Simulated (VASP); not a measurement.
Level of theory: PBEsol GGA, VASP's PBE PAW potentials (set 64) (plane waves; VASP).

A VASP calculation is set up with these files.

INCAR:
```
ALGO=Normal
EDIFF=1E-6
EDIFFG=-0.02
ENCUT=400
GGA=PS
IBRION=2
ISIF=3
ISMEAR=0
LASPH=.True.
LCHARG=.False.
LMAXMIX=4
LREAL=.False.
LWAVE=.False.
NELM=100
NSW=60
PREC=Accurate
SIGMA=0.05
SYSTEM=InSe
```

### POSCAR
```
InSe
1
    4.0053735312    -0.0000000000    -0.0000000000
   -2.0026867655     3.4687553704     0.0000000000
    0.0000000000    -0.0000000000    16.9830451255
In Se
4 4
Direct
  0.3333330000   0.6666670000   0.3317023471
  0.6666670000   0.3333330000   0.6682976529
  0.6666670000   0.3333330000   0.8317023471
  0.3333330000   0.6666670000   0.1682976529
  0.3333330000   0.6666670000   0.5926921960
  0.6666670000   0.3333330000   0.4073078040
  0.6666670000   0.3333330000   0.0926921960
  0.3333330000   0.6666670000   0.9073078040
```

### KPOINTS
```
Automatic mesh
0
gamma
  6 6 2
0 0 0
```

POTCAR, in this order: In_d Se (PBE.64 set). Program: vasp_std.

The run wrote:

### OUTCAR
```
 ion  position               nearest neighbor table
   1  0.333  0.667  0.332-   6 2.65   6 2.65   6 2.65   4 2.78
   2  0.667  0.333  0.668-   5 2.65   5 2.65   5 2.65   3 2.78
   3  0.667  0.333  0.832-   8 2.65   8 2.65   8 2.65   2 2.78
   4  0.333  0.667  0.168-   7 2.65   7 2.65   7 2.65   1 2.78
   5  0.333  0.667  0.593-   2 2.65   2 2.65   2 2.65
   6  0.667  0.333  0.407-   1 2.65   1 2.65   1 2.65
   7  0.667  0.333  0.093-   4 2.65   4 2.65   4 2.65
   8  0.333  0.667  0.907-   3 2.65   3 2.65   3 2.65
  LATTYP: Found a hexagonal cell.
 ALAT       =     4.0053735312
 C/A-ratio  =     4.2400652506
 Subroutine PRICEL returns:
 Original cell was already a primitive cell.
 Subroutine GETGRP returns: Found 24 space group operations
The static configuration has the point symmetry D_3d.
 The point group associated with its full space group is D_6h.
The dynamic configuration has the point symmetry D_3d.
 Subroutine INISYM returns: Found 24 space group operations
 Subroutine IBZKPT returns following result:
 Found     14 irreducible k-points:

 Following reciprocal coordinates:
            Coordinates               Weight
  0.000000  0.000000  0.000000      1.000000
...
```

OSZICAR:
```
       N       E                     dE             d eps       ncg     rms          rms(c)
DAV:   1     0.713031656166E+03    0.71303E+03   -0.29833E+04  1276   0.158E+03
DAV:   2     0.733926896476E+02   -0.63964E+03   -0.62628E+03  1294   0.429E+02
DAV:   3    -0.257755141828E+02   -0.99168E+02   -0.95924E+02  1546   0.187E+02
DAV:   4    -0.318739346442E+02   -0.60984E+01   -0.60548E+01  1464   0.464E+01
DAV:   5    -0.321096025257E+02   -0.23567E+00   -0.23550E+00  1622   0.887E+00    0.995E+00
DAV:   6    -0.312424677264E+02    0.86713E+00   -0.17369E+00  1638   0.179E+01    0.566E+00
DAV:   7    -0.311889566783E+02    0.53511E-01   -0.94460E-01  1838   0.617E+00    0.137E+00
DAV:   8    -0.311801670647E+02    0.87896E-02   -0.10335E-01  1835   0.322E+00    0.104E+00
DAV:   9    -0.311806316092E+02   -0.46454E-03   -0.16315E-02  1593   0.531E-01    0.420E-01
DAV:  10    -0.311804983765E+02    0.13323E-03   -0.17575E-03  1796   0.481E-01    0.181E-01
DAV:  11    -0.311806600244E+02   -0.16165E-03   -0.67932E-04  1566   0.154E-01    0.368E-02
DAV:  12    -0.311806575305E+02    0.24940E-05   -0.53441E-05  1873   0.373E-02    0.272E-02
DAV:  13    -0.311806629415E+02   -0.54110E-05   -0.18536E-05  1386   0.257E-02    0.151E-02
DAV:  14    -0.311806635707E+02   -0.62924E-06   -0.20940E-06  1009   0.135E-02
   1 F= -.31180664E+02 E0= -.31180664E+02  d E =-.311807E+02
```

OUTCAR:
```
------------------------ aborting loop because EDIFF is reached ----------------------------------------
  FORCE on cell =-STRESS in cart. coord.  units (eV):
  Direction    XX          YY          ZZ          XY          YZ          ZX
  --------------------------------------------------------------------------------------
  Total       -0.0090065     -0.0090065     -0.0933777     -0.0000000      0.0000000      0.0000000
  in kB       -0.0611555     -0.0611555     -0.6340471     -0.0000000      0.0000000      0.0000000
  external PRESSURE =      -0.2521194 kB  Pullay stress =       0.0000000 kB
  volume of cell :      235.96
      direct lattice vectors                 reciprocal lattice vectors
     4.005373531  0.000000000  0.000000000     0.249664605  0.144143921  0.000000000
    -2.002686766  3.468755370  0.000000000     0.000000000  0.288287842  0.000000000
     0.000000000  0.000000000 16.983045125     0.000000000  0.000000000  0.058882255
 POSITION                                       TOTAL-FORCE (eV/Angst)
 -----------------------------------------------------------------------------------
     -0.00000      2.31250      5.63332         0.000000     -0.000000      0.018777
      2.00269      1.15625     11.34973        -0.000000      0.000000     -0.018777
      2.00269      1.15625     14.12484        -0.000000      0.000000      0.018777
     -0.00000      2.31250      2.85821         0.000000     -0.000000     -0.018777
     -0.00000      2.31250     10.06572        -0.000000      0.000000      0.014856
      2.00269      1.15625      6.91733         0.000000     -0.000000     -0.014856
      2.00269      1.15625      1.57420         0.000000     -0.000000      0.014856
     -0.00000      2.31250     15.40885        -0.000000      0.000000     -0.014856
 -----------------------------------------------------------------------------------
    total drift:                               -0.000761      0.000186      0.000015
  FREE ENERGIE OF THE ION-ELECTRON SYSTEM (eV)
  ---------------------------------------------------
  free  energy   TOTEN  =       -31.1806635707 eV

  energy  without entropy=      -31.1806635707  energy(sigma->0) =      -31.18066357

 reached required accuracy - stopping structural energy minimisation
```
(Selected blocks of OUTCAR.)

Without a dispersion term in the relaxation, distances and binding between the weakly bound layers, chains or molecules are unreliable, and so is what depends on them.

The structure comes from a computed database's InSe entry (P6_3/mmc). It was relaxed first. The start is the result of an earlier pass.
